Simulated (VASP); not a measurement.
# GaAg3 (Fm-3m) in VASP: further runs

The runs below take GaAg3 through single point, relaxation of cell and atoms, with PBEsol.

Everything below comes from runs of VASP 6.6.1. Logs are shortened: lines on timing, memory, paths and dates and some standing lists are left out, and cuts for length are marked.

**1. The cell of the first run**

It takes space group Fm-3m (No. 225, cubic). The conventional cell has a = 6.405 Å, b = 6.405 Å, c = 6.405 Å, α = 90.00°, β = 90.00°, γ = 90.00°. Ga (site symmetry m-3m) has 14 Ag at 2.77 to 3.20 Å within 3.7 Å. Within 3.7 Å of Ag (site symmetry m-3m) lie 8 Ag at 2.77 Å and 6 Ga at 3.20 Å. Within 3.7 Å of Ag (site symmetry -43m) lie 4 Ga at 2.77 Å and 10 Ag at 2.77 to 3.20 Å.

**2. Single point, PBEsol**

Input file INCAR:

```
SYSTEM = GaAg3
  PREC = Accurate
  ENCUT = 500
  EDIFF = 1E-6
  ISMEAR = -1
  SIGMA = 0.1
  LREAL = .False.
  LASPH = .True.
  NELM = 120
  ALGO = Normal
  ISIF = 2
  LWAVE = .False.
  LCHARG = .True.
  GGA = PS
  LELF = .True.
  LVHAR = .True.
  NBANDS = 31
  GGA_COMPAT = .False.
```

Input file KPOINTS:

```
Automatic mesh
0
Gamma
  7 7 7
  0 0 0
```

Input file POSCAR:

```
GaAg3
1.0
    0.0000000000      3.2023241889      3.2023241889
    3.2023241889      0.0000000000      3.2023241889
    3.2023241889      3.2023241889      0.0000000000
Ga Ag
1 3
Direct
    0.0000000000      0.0000000000      0.0000000000
    0.5000000000      0.5000000000      0.5000000000
    0.2500000000      0.2500000000      0.2500000000
    0.7500000000      0.7500000000      0.7500000000
```

Potentials or basis: VASP PAW PBE potentials, release 64 (Ga_d, Ag).

Command:

```bash
$ cat potpaw_PBE.64/Ga_d/POTCAR potpaw_PBE.64/Ag/POTCAR > POTCAR
$ mpirun -np 1 vasp_std > vasp.out
```

OUTCAR:

```text
SYSTEM = GaAg3
   PREC = Accurate
   ENCUT = 500
   EDIFF = 1E-6
   ISMEAR = -1
   LREAL = .False.
   LASPH = .True.
   NELM = 120
   ISIF = 2
   GGA = PS

 ion  position               nearest neighbor table
   1  0.000  0.000  0.000-   4 2.77   4 2.77   4 2.77   3 2.77   3 2.77   3 2.77   4 2.77   3 2.77
                             2 3.20   2 3.20   2 3.20   2 3.20   2 3.20   2 3.20
   2  0.500  0.500  0.500-   3 2.77   3 2.77   3 2.77   4 2.77   4 2.77   4 2.77   4 2.77   3 2.77
                             1 3.20   1 3.20   1 3.20   1 3.20   1 3.20   1 3.20
   3  0.250  0.250  0.250-   1 2.77   1 2.77   1 2.77   2 2.77   2 2.77   2 2.77   2 2.77   1 2.77
                             4 3.20   4 3.20   4 3.20   4 3.20   4 3.20   4 3.20
   4  0.750  0.750  0.750-   2 2.77   2 2.77   2 2.77   1 2.77   1 2.77   1 2.77   2 2.77   1 2.77
                             3 3.20   3 3.20   3 3.20   3 3.20   3 3.20   3 3.20

  LATTYP: Found a face centered cubic cell.
 ALAT       =     6.4046483778

  Lattice vectors:

 A1 = (   0.0000000000,   3.2023241889,   3.2023241889)
 A2 = (   3.2023241889,   0.0000000000,   3.2023241889)
 A3 = (   3.2023241889,   3.2023241889,   0.0000000000)

Analysis of symmetry for initial positions (statically):
=====================================================================
 Subroutine PRICEL returns:
 Original cell was already a primitive cell.

 Routine SETGRP: Setting up the symmetry group for a
 face centered cubic supercell.

 Subroutine GETGRP returns: Found 48 space group operations
 (whereof 48 operations were pure point group operations)
 out of a pool of 48 trial point group operations.

The static configuration has the point symmetry O_h .

Analysis of symmetry for dynamics (positions and initial velocities):
=====================================================================
 Subroutine PRICEL returns:
 Original cell was already a primitive cell.

 Routine SETGRP: Setting up the symmetry group for a
 face centered cubic supercell.

 Subroutine GETGRP returns: Found 48 space group operations
 (whereof 48 operations were pure point group operations)
 out of a pool of 48 trial point group operations.

The dynamic configuration has the point symmetry O_h .

 Subroutine INISYM returns: Found 48 space group operations
 (whereof 48 operations are pure point group operations),
 and found     1 'primitive' translations

----------------------------------------------------------------------------------------

                                     Primitive cell

  volume of cell :      65.6789

  direct lattice vectors                    reciprocal lattice vectors
     0.000000000  3.202324189  3.202324189    -0.156136597  0.156136597  0.156136597
     3.202324189  0.000000000  3.202324189     0.156136597 -0.156136597  0.156136597
     3.202324189  3.202324189  0.000000000     0.156136597  0.156136597 -0.156136597

  length of vectors
     4.528770299  4.528770299  4.528770299     0.270436518  0.270436518  0.270436518

  position of ions in fractional coordinates (direct lattice)
     0.000000000  0.000000000  0.000000000
     0.500000000  0.500000000  0.500000000
     0.250000000  0.250000000  0.250000000
     0.750000000  0.750000000  0.750000000

  ion indices of the primitive-cell ions
   primitive index   ion index
                 1           1
                 2           2
                 3           3
                 4           4

----------------------------------------------------------------------------------------

 KPOINTS: Automatic mesh

Automatic generation of k-mesh.
 Grid dimensions read from file:
 generate k-points for:    7    7    7

 Generating k-lattice:

  Cartesian coordinates                     Fractional coordinates (reciprocal lattice)
    -0.022305228  0.022305228  0.022305228     0.142857143  0.000000000  0.000000000
     0.022305228 -0.022305228  0.022305228     0.000000000  0.142857143  0.000000000
     0.022305228  0.022305228 -0.022305228     0.000000000  0.000000000  0.142857143

  Length of vectors
     0.038633788  0.038633788  0.038633788

  Shift w.r.t. Gamma in fractional coordinates (k-lattice)
     0.000000000  0.000000000  0.000000000

 Subroutine IBZKPT returns following result:
 ===========================================

 Found     20 irreducible k-points:

 Following reciprocal coordinates:
            Coordinates               Weight
  0.000000  0.000000  0.000000      1.000000
  0.142857  0.000000  0.000000      8.000000
  0.285714  0.000000  0.000000      8.000000
  0.428571  0.000000  0.000000      8.000000
  0.142857  0.142857  0.000000      6.000000
  0.285714  0.142857  0.000000     24.000000
[... 12 lines left out ...]
 -0.428571  0.428571  0.142857     24.000000
 -0.285714  0.428571  0.142857     24.000000
   k-points           NKPTS =     20   k-points in BZ     NKDIM =     20   number of bands    NBANDS=     31
   number of dos      NEDOS =    301   number of ions     NIONS =      4
   total plane-waves  NPLWV =  46656
   dimension x,y,z NGX =    36 NGY =   36 NGZ =   36
   dimension x,y,z NGXF=    72 NGYF=   72 NGZF=   72
   ions per type =               1   3
   NGX,Y,Z   is equivalent  to a cutoff of  13.22, 13.22, 13.22 a.u.
   NGXF,Y,Z  is equivalent  to a cutoff of  26.43, 26.43, 26.43 a.u.
 SYSTEM =  GaAg3
   PREC   = accura    normal or accurate (medium, high low for compatibility)
   ISTART =      0    job   : 0-new  1-cont  2-samecut
   ICHARG =      2    charge: 1-file 2-atom 10-const
   ISPIN  =      1    spin polarized calculation?
   LNONCOLLINEAR =      F non collinear calculations
   LSORBIT =      F    spin-orbit coupling
   LASPH  =      T    aspherical Exc in radial PAW
   ENCUT  =  500.0 eV  36.75 Ry    6.06 a.u.   8.26  8.26  8.26*2*pi/ulx,y,z
   NELM   =    120;   NELMIN=  2; NELMDL= -5     # of ELM steps
   EDIFF  = 0.1E-05   stopping-criterion for ELM
   LREAL  =      F    real-space projection
   EDIFFG = 0.1E-04   stopping-criterion for IOM
   NSW    =      0    number of steps for IOM
   IBRION =     -1    ionic relax: 0-MD 1-quasi-New 2-CG
   NFREE  =      0    steps in history (QN), initial steepest desc. (CG)
   ISIF   =      2    stress and relaxation
   ISYM   =      2    0-nonsym 1-usesym 2-fastsym
   POTIM  = 0.5000    time-step for ionic-motion
   TEBEG  =    0.0;   TEEND  =   0.0 temperature during run
   PSTRESS=    0.0 pullay stress
   NELECT =      46.0000    total number of electrons
   NUPDOWN=      -1.0000    fix difference up-down
   EMIN   =  10.00;   EMAX   =-10.00  energy-range for DOS
   EFERMI =   0.00;   METHOD = LEGACY
   ISMEAR =    -1;   SIGMA  =   0.10  broadening in eV -4-tet -1-fermi 0-gaus
   EFERMI_NEDOS =   21; number of points for ismear=-14 and -15
   IALGO  =     38    algorithm
   IMIX   =      4    mixing-type and parameters
     AMIX     =   0.40;   BMIX     =  1.00
     AMIX_MAG =   1.60;   BMIX_MAG =  1.00
  volume/ion in A,a.u.               =      16.42       110.81
  Fermi-wavevector in a.u.,A,eV,Ry     =   1.453847  2.747373 28.758256  2.113672
  Thomas-Fermi vector in A             =   2.571066
   LORBIT       =      0    0 simple, 1 ext, 2 COOP (PROOUT), +10 PAW based schemes
   GGA     = PS    functional components
   LHFCALC =     F    Hartree Fock is set to
   AEXX    =    0.0000 exact exchange contribution
   IVDW    =     0    specifies the selected vdW correction
   LEPSILON=     F    determine dielectric tensor
   LRPA    =     F    only Hartree local field effects (RPA)
 non-spin polarized calculation
  energy-cutoff  :      500.00
  volume of cell :       65.68
 maximum number of plane-waves:      1687
 NGX is ok and might be reduce to    36
   NGX = 17   NGY = 17   NGZ = 17

 number of electron      46.0000003 magnetization

 Free energy of the ion-electron system (eV)
  ---------------------------------------------------
  ext. energy  EPLUGINS =         0.00000000
  ---------------------------------------------------
  free energy    TOTEN  =       -13.33388694 eV

  energy without entropy =      -13.29977169  energy(sigma->0) =      -13.31682932

 E-fermi :   8.4801     XC(G=0): -12.4598

 val. band max:        8.3244572663   @ k =  -0.4286   0.2857   0.0000
 cond. band min:       8.5169911778   @ k =  -0.1429   0.1429   0.0000
 fundamental gap:      0.1925339116
 Fermi energy:         8.4800854357

 k-point     1 :       0.0000    0.0000    0.0000
  band No.  band energies     occupation
      1      -6.5239      2.00000
      2      -6.5239      2.00000
      3      -6.5239      2.00000
      4      -6.5020      2.00000
      5      -6.5020      2.00000
      6      -1.2176      2.00000
[... 23 lines left out ...]
     30      14.9710      0.00000
     31      14.9710      0.00000

 k-point     2 :       0.1429    0.0000    0.0000
  band No.  band energies     occupation
      1      -6.5246      2.00000
      2      -6.5234      2.00000
      3      -6.5234      2.00000
      4      -6.5006      2.00000
      5      -6.5006      2.00000
      6      -0.9859      2.00000
[... 23 lines left out ...]
     30      15.2108      0.00000
     31      15.2108      0.00000

 k-point     3 :       0.2857    0.0000    0.0000
  band No.  band energies     occupation
      1      -6.5262      2.00000
      2      -6.5223      2.00000
      3      -6.5223      2.00000
      4      -6.4975      2.00000
      5      -6.4975      2.00000
      6      -0.3502      2.00000
[... 23 lines left out ...]
     30      16.4301      0.00000
     31      16.4301      0.00000

 k-point     4 :       0.4286    0.0000    0.0000
  band No.  band energies     occupation
      1      -6.5274      2.00000
      2      -6.5216      2.00000
      3      -6.5216      2.00000
      4      -6.4949      2.00000
      5      -6.4949      2.00000
      6       0.4227      2.00000
[... 499 lines left out ...]
     30      17.3481      0.00000
     31      18.7291      0.00000

 k-point    19 :      -0.4286    0.4286    0.1429
  band No.  band energies     occupation
      1      -6.5318      2.00000
      2      -6.5210      2.00000
      3      -6.5180      2.00000
      4      -6.5019      2.00000
      5      -6.4911      2.00000
      6       0.5746      2.00000
[... 23 lines left out ...]
     30      18.6257      0.00000
     31      20.4192      0.00000

 k-point    20 :      -0.2857    0.4286    0.1429
  band No.  band energies     occupation
      1      -6.5281      2.00000
      2      -6.5244      2.00000
      3      -6.5181      2.00000
      4      -6.5005      2.00000
      5      -6.4915      2.00000
      6       0.6446      2.00000
[... 23 lines left out ...]
     30      18.1848      0.00000
     31      19.9883      0.00000

------------------------ aborting loop because EDIFF is reached ----------------------------------------

  FORCE on cell =-STRESS in cart. coord.  units (eV):
  Direction    XX          YY          ZZ          XY          YZ          ZX
  --------------------------------------------------------------------------------------
  -------------------------------------------------------------------------------------
  Total       -0.0430423     -0.0430423     -0.0430423      0.0000000     -0.0000000      0.0000000
  in kB       -1.0499791     -1.0499791     -1.0499791      0.0000000     -0.0000000      0.0000000
  external PRESSURE =      -1.0499791 kB  Pullay stress =       0.0000000 kB

 VOLUME and BASIS-vectors are now :
 -----------------------------------------------------------------------------
  energy-cutoff  :      500.00
  volume of cell :       65.68
      direct lattice vectors                 reciprocal lattice vectors
     0.000000000  3.202324189  3.202324189    -0.156136597  0.156136597  0.156136597
     3.202324189  0.000000000  3.202324189     0.156136597 -0.156136597  0.156136597
     3.202324189  3.202324189  0.000000000     0.156136597  0.156136597 -0.156136597

 POSITION                                       TOTAL-FORCE (eV/Angst)
 -----------------------------------------------------------------------------------
      0.00000      0.00000      0.00000        -0.000000     -0.000000      0.000000
      3.20232      3.20232      3.20232        -0.000000     -0.000000      0.000000
      1.60116      1.60116      1.60116        -0.000000     -0.000000     -0.000000
      4.80349      4.80349      4.80349         0.000000      0.000000      0.000000
 -----------------------------------------------------------------------------------
    total drift:                                0.000000      0.000000      0.000000

  FREE ENERGIE OF THE ION-ELECTRON SYSTEM (eV)
  ---------------------------------------------------
  free  energy   TOTEN  =       -13.3338869405 eV

  energy  without entropy=      -13.2997716902  energy(sigma->0) =      -13.31682932
```

Run time: 36 s. Hardware: 1 thread of Intel Xeon Platinum 8259CL at 2.50GHz (Skylake/Cascade Lake), shared host; peak memory 0.21 GiB.

What came out:

```
Free energy            : -13.3339 eV
Pressure               : -0.1 GPa
Band gap on the k mesh : zero (bands 23 and 24 overlap by 5.16 eV)
```

Levels at points of the mesh, in eV from the Fermi level:
```
           k point  band 20  band 21  band 22  band 23  band 24  band 25
(0.00, 0.00, 0.00)    -3.84    -3.84     1.10     3.31     3.31     3.31
```

Caveat: the PAW data sets were made with another functional, which shifts forces and pressure a little.

(Part 1 of 2 ends here.)

The gap in the log of VASP goes by the Fermi energy; the results here count the filled bands.